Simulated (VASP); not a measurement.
VASP input:

**POSCAR**
```
Ni
1
    0.0000000000     1.7600000000     1.7600000000
    1.7600000000     0.0000000000     1.7600000000
    1.7600000000     1.7600000000     0.0000000000
Ni
2
Direct
  0.0000000000   0.0000000000   0.0000000000
  0.0500000000   0.0500000000   0.0500000000
```

### INCAR
```
SYSTEM = Ni
PREC = Accurate
ENCUT = 400
EDIFF = 1E-6
NELM = 40
ALGO = Normal
LREAL = .FALSE.
LASPH = .TRUE.
ISMEAR = 1
SIGMA = 0.1
GGA = PE
LMAXMIX = 4
ISPIN = 2
LORBIT = 10
LWAVE = .FALSE.
LCHARG = .FALSE.
ISIF = 2
```

**KPOINTS**
```
Automatic mesh
0
Gamma
13 13 13
0 0 0
```

POTCAR, in this order: Ni (PBE.64 set). Program: vasp_std.

What VASP printed:

standard output:
```
...
 POSCAR found :  1 types and       2 ions
 Reading from existing POTCAR

 -----------------------------------------------------------------------------
|                                                                             |
|           W    W    AA    RRRRR   N    N  II  N    N   GGGG   !!!           |
|           W    W   A  A   R    R  NN   N  II  NN   N  G    G  !!!           |
|           W    W  A    A  R    R  N N  N  II  N N  N  G       !!!           |
|           W WW W  AAAAAA  RRRRR   N  N N  II  N  N N  G  GGG   !            |
|           WW  WW  A    A  R   R   N   NN  II  N   NN  G    G                |
|           W    W  A    A  R    R  N    N  II  N    N   GGGG   !!!           |
|                                                                             |
|     You requested a magnetic or noncollinear calculation, but did not       |
|     specify the initial magnetic moment with the MAGMOM tag. Note that      |
|     a default of 1 will be used for all atoms. This ferromagnetic setup     |
|     may break the symmetry of the crystal, in particular it may rule        |
|     out finding an antiferromagnetic solution. Thence, we recommend         |
|     setting the initial magnetic moment manually or verifying carefully     |
|     that this magnetic setup is desired.                                    |
|                                                                             |
 -----------------------------------------------------------------------------

 Reading from existing POTCAR
 LDA part: xc-table for (Slater+PW92), standard interpolation

 -----------------------------------------------------------------------------
|                                                                             |
|           W    W    AA    RRRRR   N    N  II  N    N   GGGG   !!!           |
|           W    W   A  A   R    R  NN   N  II  NN   N  G    G  !!!           |
|           W    W  A    A  R    R  N N  N  II  N N  N  G       !!!           |
|           W WW W  AAAAAA  RRRRR   N  N N  II  N  N N  G  GGG   !            |
|           WW  WW  A    A  R   R   N   NN  II  N   NN  G    G                |
|           W    W  A    A  R    R  N    N  II  N    N   GGGG   !!!           |
|                                                                             |
|     The distance between some ions is very small. Please check the          |
|     nearest-neighbor list in the OUTCAR file.                               |
|     I HOPE YOU KNOW WHAT YOU ARE DOING!                                     |
|                                                                             |
 -----------------------------------------------------------------------------

 POSCAR, INCAR and KPOINTS ok, starting setup
 WAVECAR not read
 entering main loop
       N       E                     dE             d eps       ncg     rms          rms(c)

 -----------------------------------------------------------------------------
|                                                                             |
|     EEEEEEE  RRRRRR   RRRRRR   OOOOOOO  RRRRRR      ###     ###     ###     |
|     E        R     R  R     R  O     O  R     R     ###     ###     ###     |
|     E        R     R  R     R  O     O  R     R     ###     ###     ###     |
|     EEEEE    RRRRRR   RRRRRR   O     O  RRRRRR       #       #       #      |
|     E        R   R    R   R    O     O  R   R                               |
|     E        R    R   R    R   O     O  R    R      ###     ###     ###     |
|     EEEEEEE  R     R  R     R  OOOOOOO  R     R     ###     ###     ###     |
|                                                                             |
|     EDDAV: Call to ZHEGV failed. Returncode = 9 2 16                        |
|                                                                             |
|       ---->  I REFUSE TO CONTINUE WITH THIS SICK JOB ... BYE!!! <----       |
|                                                                             |
 -----------------------------------------------------------------------------
```

Question: Read the log: what went wrong, and how is it fixed?

Answer: The cause: one atom is typed twice, on or next to the same site. VASP stops with an error: EDDAV: Call to ZHEGV failed. Returncode = 9 2 16 ----> I REFUSE TO CONTINUE WITH THIS SICK JOB ... BYE!!! <---- To mend it, remove the extra atom from POSCAR. The mended run also sets MAGMOM = 0.8, which answers the first warning but has nothing to do with the crash.
**POSCAR**
```
Ni
1
    0.0000000000     1.7600000000     1.7600000000
    1.7600000000     0.0000000000     1.7600000000
    1.7600000000     1.7600000000     0.0000000000
Ni
1
Direct
  0.0000000000   0.0000000000   0.0000000000
```
The mended run (PBE GGA, plane waves, VASP's PBE PAW potentials (set 64)) converges, and its OSZICAR ends with
```
   1 F= -.54742538E+01 E0= -.54742870E+01  d E =0.998251E-04  mag=     0.6269
```

The compound is Ni in the fcc structure. The cell was not relaxed at this level.
